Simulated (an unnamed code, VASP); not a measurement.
# Cross-check of In (linear In chain) between VASP and the unnamed code

One calculation is typed for both programs; each brings its own data sets. How far apart do they land? The structure shown is the end of the unnamed-code relaxation below.

Calculated with the unnamed code; plane waves, with VASP 6.6.1 beside it; RPBE.

In doubt: warnings of the run leave room for a lower electronic state, so energies may not be the lowest and differences between runs may mislead.

### Step 1. Set-up

The cell holds 1 atom: 1 In. Its edges and angles: a = 7.500 Å, b = 7.500 Å, c = 3.048 Å, α = 90.0°, β = 90.0°, γ = 90.0°. Vacuum lies along a and b. The structure's axis is c.

### Step 2. The unnamed code: relaxation, RPBE

The unnamed code runs on its default PAW (the set named soft_2) files.

This run makes the geometry at which the two programs are then compared.

The input, input.yaml:

```yaml
crystal:
  lattice:
    - [7.5, 0.0, 0.0]
    - [0.0, 7.5, 0.0]
    - [0.0, 0.0, 2.6412]
  atoms:
    - { symbol: In, position: [0.5, 0.5, 0.0], spin: 0.5 }
magnetization:
  spin_polarized: true
kpoints:
  mp_grid: { grid: [1, 1, 31] }
scf:
  occupations: { method: fermi_dirac, width: 0.05 }
hamiltonian:
  xc: rpbe
relax:
  cell: { fix: [a, b, alpha, beta, gamma] }
  max_steps: 60
```

Run with:

```console
dft run input.yaml --threads 4 --pin off --max-ram 8192MiB --backend cpu --events-out ev --progress --plain --runs-dir out
```

Numbers of over 12 decimals in the logs are rounded to 6 here.

The program printed:

```text
Engine: dft, x86_64-unknown-linux-gnu
Pseudopotentials: kind: paw
Pseudopotential: In, paw, valence charge 13, recommended cutoff 420 eV (normal), In.paw
Functional definition: RPBE
  parameter kappa = 0.804
  parameter beta = 0.066725
  exchange = rpbe_x(kappa = kappa, mu = beta*pi^2/3)
  correlation = pbe_c(beta = beta)
Crystal: 1 atoms, lattice volume = 148.567 Å³
Basis set: ecut = 420 eV, 2929 PW (Γ), exchange–correlation on 108×108×36 points (8 copies of the dense FFT grid, shifted against one another)
Bands: 11, of which v1, the nominal top of the filled ones, is band 7 counted from 1 (6 counted from 0)
Symmetry: 16 space group operations
Space group: P4/mmm (ITA 123), of the structure as read, at distance tolerance 5.3e-5 Å
Magnetic group: BNS 123.339 (UNI 999), of the structure as read, at distance tolerance 5.3e-5 Å
k-points: 16 of 31
Non-local potential: In, projectors of the file, l = 0: 2, l = 1: 2, l = 2: 2, l = 3: 2
PAW form: soft (Blöchl's): semilocal exchange-correlation on the pseudo side does not see the compensation charge
PAW frozen core: In, regenerated for the run's functional, and the local potential with it (the file was generated under x = pbe(κ = 0.804, μ = 0.219515), c = pbe(β = 0.066725))
PAW one-centre angular grid: In, 590 points (default); XC on 64 Gauss nodes
Initial density: superposition of atomic densities (neutral atoms: chi_scale 0, normalization atom)
Starting moments: Σ|m| = 0.5 μB on 1 of 1 site
Initial wavefunctions: pseudopotential atomic-orbital guess
Functional: x = rpbe, c = pbe(β = 0.066725)
iter 1 solved again at ethr=1.38e-3 eV; its pass at ethr=3.10e-3 eV (dr2=1.79e-1 eV) is discarded
SCF iter   1: F=—  HF=-5605.121411 eV  |F-HF|=—  |Δ(HF+E_count)|=         —  Δρ=1.15e-2 (↑1.15e-2 ↓1.07e-2)  dr2=1.82e-1  dr2_m=1.41e-1  M=0.088 μB ∫|m|=0.088 μB  β_m=0.30  ethr=1.38e-3  ⟨swp⟩=1.0  Hψ=2972  notcnv=0
preconditioner: auto → LDOS  [metal: Δε(μ)=0.064 eV  Ē_g=16.300 eV  σ=0.050 eV  W_gap=0.30  n_scr=12 (ndim 8)  ℏωp=11.0 eV  f_vac=0.601  D(μ)=1.53/eV (n_scr^D=8)]
spin=Collinear: LDOS preconditioning applied to the charge; magnetization (m = ρ↑ − ρ↓) channel mixes plain (no charge-response kernel on spin).
SCF iter   2: F=—  HF=-5605.108540 eV  |F-HF|=—  |Δ(HF+E_count)|=   1.29e-2  Δρ=7.93e-3 (↑7.79e-3 ↓7.93e-3)  dr2=9.59e-2  dr2_m=7.08e-2  M=0.076 μB ∫|m|=0.076 μB  β_m=0.30  ethr=1.38e-3  ⟨swp⟩=2.0  Hψ=452  notcnv=0
SCF iter   3: F=—  HF=-5605.087372 eV  |F-HF|=—  |Δ(HF+E_count)|=   2.12e-2  Δρ=5.80e-3 (↑4.59e-3 ↓5.80e-3)  dr2=9.06e-3  dr2_m=3.56e-2  M=0.067 μB ∫|m|=0.067 μB  β_m=0.30  ethr=7.38e-4  ⟨swp⟩=3.0  Hψ=733  notcnv=0
SCF iter   4: F=—  HF=-5605.095057 eV  |F-HF|=—  |Δ(HF+E_count)|=   7.69e-3  Δρ=3.88e-3 (↑3.88e-3 ↓3.42e-3)  dr2=2.71e-3  dr2_m=1.79e-2  M=0.060 μB ∫|m|=0.060 μB  β_m=0.30  ethr=6.97e-5  ⟨swp⟩=2.0  Hψ=705  notcnv=0
SCF iter   5: F=—  HF=-5605.097087 eV  |F-HF|=—  |Δ(HF+E_count)|=   2.03e-3  Δρ=2.73e-3 (↑2.73e-3 ↓2.45e-3)  dr2=8.02e-4  dr2_m=9.01e-3  M=0.054 μB ∫|m|=0.054 μB  β_m=0.30  ethr=2.09e-5  ⟨swp⟩=2.5  Hψ=588  notcnv=0
SCF iter   6: F=—  HF=-5605.098346 eV  |F-HF|=—  |Δ(HF+E_count)|=   1.26e-3  Δρ=1.83e-3 (↑1.83e-3 ↓1.83e-3)  dr2=4.55e-5  dr2_m=4.54e-3  M=0.048 μB ∫|m|=0.048 μB  β_m=0.30  ethr=6.17e-6  ⟨swp⟩=3.0  Hψ=704  notcnv=0
SCF iter   7: F=—  HF=-5605.098905 eV  |F-HF|=—  |Δ(HF+E_count)|=   5.59e-4  Δρ=1.30e-3 (↑1.30e-3 ↓1.30e-3)  dr2=1.49e-5  dr2_m=2.29e-3  M=0.043 μB ∫|m|=0.043 μB  β_m=0.30  ethr=3.50e-7  ⟨swp⟩=2.0  Hψ=514  notcnv=0
Mixer restart at iter 7: flushing history
spin-set hold released at iteration 7 (site moments contracting): the magnetisation degrees of freedom join the quasi-Newton model from the next iteration; the mixer history was flushed
SCF iter   8: F=—  HF=-5605.099211 eV  |F-HF|=—  |Δ(HF+E_count)|=   3.06e-4  Δρ=9.25e-4 (↑9.25e-4 ↓9.23e-4)  dr2=8.95e-6  dr2_m=1.16e-3  M=0.039 μB ∫|m|=0.039 μB  β_m=0.65  ethr=1.15e-7  ⟨swp⟩=1.8  Hψ=401  notcnv=0
[...]
Crystal: 1 atoms, lattice volume = 171.452 Å³
Basis set: ecut = 420 eV, 3363 PW (Γ), exchange–correlation on 108×108×48 points (8 copies of the dense FFT grid, shifted against one another)
[...]
preconditioner: auto → LDOS  [metal: Δε(μ)=0.093 eV  Ē_g=15.282 eV  σ=0.050 eV  W_gap=0.43  n_scr=12 (ndim 8)  ℏωp=10.2 eV  f_vac=0.631  D(μ)=3.14/eV (n_scr^D=12)]
spin=Collinear: LDOS preconditioning applied to the charge; magnetization (m = ρ↑ − ρ↓) channel mixes plain (no charge-response kernel on spin).
[...]
SCF iter   8: F=—  HF=-5605.236949 eV  |F-HF|=—  |Δ(HF+E_count)|=   2.03e-7  Δρ=7.03e-8 (↑4.93e-8 ↓7.03e-8)  dr2=5.33e-11  dr2_m=2.07e-12  M=-0.000 μB ∫|m|=0.000 μB  β_m=0.95  ethr=3.11e-12  ⟨swp⟩=3.0  Hψ=628  notcnv=0
SCF iter   9: F=-5605.236949 eV  HF=-5605.236949 eV  |F-HF|=2.91e-11  |Δ(HF+E_count)|=  4.46e-11  Δρ=1.79e-8 (↑1.61e-8 ↓1.79e-8)  dr2=9.27e-13  dr2_m=8.64e-14  M=-0.000 μB ∫|m|=0.000 μB  ethr=1.00e-12  ⟨swp⟩=5.9  Hψ=1271  notcnv=0
the starting moments were not kept: the SCF closed with an absolute magnetisation of 2.4e-6 μB, where they sum to 0.5 μB in size (1 site). That is at most 0.1 of that sum. Measured as dr2_m measures the in/out step, that magnetisation stands 2.6e-13 eV from none, at or under the dr2_threshold of 1.0e-11 eV: it is no larger than a step whose dr2_m would equal this threshold.
The SCF converged. Along the directions that its mixing steps explored, a Ritz value of the dielectric operator 1 − χ₀K read negative at each of the last 4 readings (its real part and the size of its imaginary part sum to between -0.44 and -0.34).
SCF 12 converged in 9 iterations: F = -5605.236949 eV  dr2 = 9.27e-13
relax step  12: F+E_penalty+E_count = -5605.23694921 eV  Δ(F+E_penalty+E_count) = -1.986e-4 eV  max|allowed force component| = 0.000e0 eV/Å  Δτ_max = 0.0000 Å  P = +0.098 GPa  Ω = 171.452 Å³  energy of the carried Pulay correction = -3.513e-5 eV  fix = [a, b, alpha, beta, gamma]  reactions: a +0.135, b +0.135 GPa  (9 SCF iters, accepted)
iter 1 solved again at ethr=4.04e-7 eV; its pass at ethr=3.10e-3 eV (dr2=5.25e-5 eV) is discarded
SCF iter   1: F=—  HF=-5605.236973 eV  |F-HF|=—  |Δ(HF+E_count)|=         —  Δρ=2.30e-6 (↑2.30e-6 ↓2.30e-6)  dr2=6.43e-9  dr2_m=8.87e-14  M=-0.000 μB ∫|m|=0.000 μB  β_m=0.30  ethr=4.04e-7  ⟨swp⟩=2.6  Hψ=3106  notcnv=0
eigensolver tolerance schedule: the retry pair's looser diagonalisation over-reported the residual by 8168.78 of it (diagonalisation noise at an unbounded share of the residual, at the tolerance the schedule requests for it); recorded, not acted on — ethr = c·dr2/N_el stays at c = 1.0e-1
preconditioner: auto → LDOS  [metal: Δε(μ)=0.093 eV  Ē_g=15.277 eV  σ=0.050 eV  W_gap=0.43  n_scr=12 (ndim 8)  ℏωp=10.2 eV  f_vac=0.631  D(μ)=3.14/eV (n_scr^D=12)]
spin=Collinear: LDOS preconditioning applied to the charge; magnetization (m = ρ↑ − ρ↓) channel mixes plain (no charge-response kernel on spin).
SCF iter   2: F=—  HF=-5605.236979 eV  |F-HF|=—  |Δ(HF+E_count)|=   5.52e-6  Δρ=1.30e-6 (↑1.30e-6 ↓1.30e-6)  dr2=1.48e-9  dr2_m=6.72e-14  M=-0.000 μB ∫|m|=0.000 μB  β_m=0.40  ethr=4.95e-11  ⟨swp⟩=3.2  Hψ=764  notcnv=0
SCF iter   3: F=—  HF=-5605.236982 eV  |F-HF|=—  |Δ(HF+E_count)|=   3.10e-6  Δρ=5.79e-7 (↑5.79e-7 ↓5.77e-7)  dr2=3.32e-10  dr2_m=6.15e-14  M=-0.000 μB ∫|m|=0.000 μB  β_m=0.55  ethr=1.14e-11  ⟨swp⟩=3.8  Hψ=628  notcnv=0
SCF iter   4: F=—  HF=-5605.236979 eV  |F-HF|=—  |Δ(HF+E_count)|=   2.74e-6  Δρ=5.69e-8 (↑5.21e-8 ↓5.69e-8)  dr2=4.77e-11  dr2_m=1.12e-13  M=-0.000 μB ∫|m|=0.000 μB  β_m=0.45  ethr=2.55e-12  ⟨swp⟩=3.0  Hψ=636  notcnv=0
SCF iter   5: F=—  HF=-5605.236979 eV  |F-HF|=—  |Δ(HF+E_count)|=  2.20e-10  Δρ=4.10e-8 (↑3.43e-8 ↓4.10e-8)  dr2=2.91e-11  dr2_m=1.35e-13  M=-0.000 μB ∫|m|=0.000 μB  β_m=0.72  ethr=1.00e-12  ⟨swp⟩=5.0  Hψ=1188  notcnv=0
SCF iter   6: F=—  HF=-5605.236979 eV  |F-HF|=—  |Δ(HF+E_count)|=  6.35e-10  Δρ=2.52e-8 (↑1.41e-8 ↓2.52e-8)  dr2=1.06e-11  dr2_m=2.64e-13  M=-0.000 μB ∫|m|=0.000 μB  β_m=0.86  ethr=1.00e-12  ⟨swp⟩=2.0  Hψ=414  notcnv=0
SCF iter   7: F=-5605.236979 eV  HF=-5605.236979 eV  |F-HF|=8.19e-12  |Δ(HF+E_count)|=  2.36e-11  Δρ=2.81e-8 (↑1.82e-8 ↓2.81e-8)  dr2=2.88e-12  dr2_m=7.38e-13  M=-0.000 μB ∫|m|=0.000 μB  ethr=1.00e-12  ⟨swp⟩=4.9  Hψ=1096  notcnv=0
the starting moments were not kept: the SCF closed with an absolute magnetisation of 1.3e-5 μB, where they sum to 0.5 μB in size (1 site). That is at most 0.1 of that sum. Measured as dr2_m measures the in/out step, that magnetisation stands 7.8e-12 eV from none, at or under the dr2_threshold of 1.0e-11 eV: it is no larger than a step whose dr2_m would equal this threshold.
SCF 13 converged in 7 iterations: F = -5605.236979 eV  dr2 = 2.88e-12
relax step  13: F+E_penalty+E_count = -5605.23697912 eV  Δ(F+E_penalty+E_count) = -2.991e-5 eV  max|allowed force component| = 0.000e0 eV/Å  Δτ_max = 0.0000 Å  P = +0.097 GPa  Ω = 171.452 Å³  fix = [a, b, alpha, beta, gamma]  reactions: a +0.135, b +0.135 GPa  stress off target by 2.33e-2 GPa on what of the cell is left free  SCF on the basis re-selected at this cell (its energy is not comparable with the rows above)  (7 SCF iters)
basis re-selected at this cell: Δ(F+E_penalty+E_count) = -2.991e-5 eV, ΔP = -0.000 GPa vs the last step (what re-selecting the basis moved, of the pressure what is left beyond the Pulay correction that the steps carried, after the strain that the cell walked since its last selection, with what the two solves' SCF thresholds leave and, on support functions, any second-order correction that the steps lacked; it is no measure of the basis error at this ecutwfc). This SCF's stress stands 2.33e-2 GPa from its target on what of the cell is left free (relax.cell.stress_tol is 5.00e-2 GPa) and its largest allowed force component is 0.00e0 eV/Å (relax.f_tol is 1.00e-2 eV/Å): [rest of the remark cut]
SCF converged after 7 iterations
Magnetization: -0.0000 μB (6.5000 up, 6.5000 down)
Absolute magnetization: 0.0000 μB (∫|ρ↑−ρ↓|, with the PAW one-centre terms)
Spin contamination: 0.0000 ħ² per cell (⟨S²⟩ above its minimum at these occupations)
Per-site moments (μB) at R_I (Å): [(-3.4464058356188125e-6, 1.257312)]
Free energy (F): -5605.236979 eV
Harris-Foulkes:  -5605.236979 eV  (|F-HF|=8.19e-12)
Internal energy: -5605.211614 eV  (E = F + TS)
E sigma→0 (E₀):  -5605.224297 eV
Entropy (-TS):   -0.025365 eV (-25.365 meV/atom)
Fermi energy:    -0.956215 eV
--- Per-component energies (eV) ---
  E_band       = -172.258078
  E_kinetic    = 239.255972
  E_local      = -2448.506362  (includes V_loc(G=0)·N_el)
  E_nonlocal   = 365.124970
  E_hartree    = 1032.916563
  E_xc         = -215.312477
  E_vxc        = -97.487094  (∫ρ·V_xc dr)
  E_paw        = -4158.755620  (= ΣΔE_a)
  E_vpaw       = -296.478635  (= ΣTr[D̂ρ^β])
  E_aug_tail   = 0.000026  (compensation charges beyond the density's cutoff)
  E_ewald      = -420.002041
  E_core_change = 0.067356  (= ΣΔE_core)
  E_smearing   = -0.025365  (= −TS)
  E_closure    = -0.000000  (closes the sum)
  Σ components = -5605.236979   (vs F -5605.236979, Δ=0.00e0)
--- Forces (eV/Å), atoms counted from 1 ---
  atom   1  In     0.00000000    -0.00000000     0.00000000
  max |Σ_I F_I| component: 3.16e-29 eV/Å
--- Stress (GPa, compression-positive) ---
        0.134525       0.000000       0.000000
        0.000000       0.134525       0.000000
        0.000000       0.000000       0.023268
  P = ⅓ Tr σ = 0.0974 GPa (0.974 kbar)
--- Relaxed structure (11 steps of the walk, 10 accepted, 2 SCFs on fresh bases) ---
  F+E_penalty+E_count = -5605.23697912 eV   max|allowed force component| = 0.000e0 eV/Å   (the final SCF, on the basis selected at the relaxed cell)
  cell:  # Å, volume = 171.4516 Å³
    - [7.5, 0.0, 0.0]
    - [0.0, 7.5, 0.0]
    - [0.0, 0.0, 3.048029]
  atoms:
    - { symbol: In, position: [0.5, 0.5, 0.0] }
```

It took 16 s on 4 threads of Intel Xeon Platinum 8259CL at 2.50GHz (Skylake/Cascade Lake), shared host; peak memory 0.49 GiB.

The column dr2 measures how far the density is from self-consistency, as an energy; F and HF (Harris–Foulkes) agree once it is small.

(Part 1 of 2 ends here.)

[Lines on the potential files, build, host, timing and source positions are cut from VASP's logs without a mark.]

[Logs are printed without paths, hosts, clocks, repeated set-up lines and the standing remarks that a program may print on its own settings, such as how far it seeks lower states.]

[Hosts, paths, dates, database ids (printed as entryN), source tags and the programs' standing remarks are cut or masked in the printed files.]

[VASP runs that did not converge can be left out without a line of their own.]
